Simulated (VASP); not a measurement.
Output of a VASP run:

OSZICAR:
```
       N       E                     dE             d eps       ncg     rms          rms(c)
DAV:   1     0.145553863950E+03    0.14555E+03   -0.10579E+04   448   0.152E+03
DAV:   2     0.572437809608E+00   -0.14498E+03   -0.14256E+03   490   0.373E+02
DAV:   3    -0.105884501162E+02   -0.11161E+02   -0.11115E+02   544   0.101E+02
DAV:   4    -0.107848237504E+02   -0.19637E+00   -0.19624E+00   526   0.151E+01
DAV:   5    -0.107891464638E+02   -0.43227E-02   -0.43224E-02   596   0.213E+00    0.376E+00
DAV:   6    -0.999382852253E+01    0.79532E+00   -0.17262E+00   532   0.681E+00    0.308E+00
DAV:   7    -0.993813115723E+01    0.55697E-01   -0.25174E-01   516   0.260E+00    0.201E+00
DAV:   8    -0.994681284938E+01   -0.86817E-02   -0.17577E-02   460   0.133E+00    0.559E-01
DAV:   9    -0.994678170841E+01    0.31141E-04   -0.55588E-04   592   0.231E-01    0.389E-01
DAV:  10    -0.994833937360E+01   -0.15577E-02   -0.30252E-03   448   0.383E-01    0.969E-02
DAV:  11    -0.994838364856E+01   -0.44275E-04   -0.15391E-04   502   0.125E-01    0.112E-02
DAV:  12    -0.994839456812E+01   -0.10920E-04   -0.28260E-05   448   0.305E-02    0.595E-03
DAV:  13    -0.994839478931E+01   -0.22119E-06   -0.35341E-06   562   0.113E-02    0.156E-03
DAV:  14    -0.994839470555E+01    0.83753E-07   -0.21852E-07   452   0.653E-03
   1 F= -.99483947E+01 E0= -.99483947E+01  d E =-.667822E-15
```

### OUTCAR
```
------------------------ aborting loop because EDIFF is reached ----------------------------------------
  FORCE on cell =-STRESS in cart. coord.  units (eV):
  Direction    XX          YY          ZZ          XY          YZ          ZX
  --------------------------------------------------------------------------------------
  Total        0.8649701      0.8649701      0.8649701     -0.0000000     -0.0000000      0.0000000
  in kB       20.8513699     20.8513699     20.8513699     -0.0000000     -0.0000000      0.0000000
  external PRESSURE =      20.8513699 kB  Pullay stress =       0.0000000 kB
  volume of cell :       66.46
      direct lattice vectors                 reciprocal lattice vectors
     0.000000000  3.215010277  3.215010277    -0.155520498  0.155520498  0.155520498
     3.215010277  0.000000000  3.215010277     0.155520498 -0.155520498  0.155520498
     3.215010277  3.215010277  0.000000000     0.155520498  0.155520498 -0.155520498
 POSITION                                       TOTAL-FORCE (eV/Angst)
 -----------------------------------------------------------------------------------
      1.60751      1.60751      1.60751        -0.000000     -0.000000     -0.000000
      4.82252      4.82252      4.82252         0.000000      0.000000      0.000000
      0.00000      0.00000      0.00000         0.000000      0.000000      0.000000
 -----------------------------------------------------------------------------------
    total drift:                                0.000000      0.000000      0.000000
  FREE ENERGIE OF THE ION-ELECTRON SYSTEM (eV)
  ---------------------------------------------------
  free  energy   TOTEN  =        -9.9483947056 eV

  energy  without entropy=       -9.9483947056  energy(sigma->0) =       -9.94839471
```
(Selected blocks of OUTCAR.)

File POSCAR:
```
Na2S
1
    0.0000000000     3.2150102766     3.2150102766
    3.2150102766     0.0000000000     3.2150102766
    3.2150102766     3.2150102766     0.0000000000
Na S
2 1
Direct
  0.2500000000   0.2500000000   0.2500000000
  0.7500000000   0.7500000000   0.7500000000
  0.0000000000   0.0000000000   1.0000000000
```

Task: Write an INCAR and KPOINTS that could have produced this output.

Result: Several could match; the one computed here: the input of the run itself, PBE GGA, plane waves, VASP's PBE PAW potentials (set 64).

KPOINTS:
```
Regular mesh
0
gamma
 6 6 6
0 0 0
```

INCAR:
```
ALGO=Normal
EDIFF=1E-7
ENCUT=520
GGA=PE
ISIF=2
ISMEAR=0
LASPH=T
LCHARG=F
LREAL=F
LWAVE=F
NELM=100
PREC=Accurate
SIGMA=0.05
SYSTEM=Na2S
```

POTCAR, in this order: Na_pv S (PBE.64 set). Program: vasp_std.

The compound is Na2S in the antifluorite structure. This cell is one point of a volume scan, at 0.94 of the reference volume.
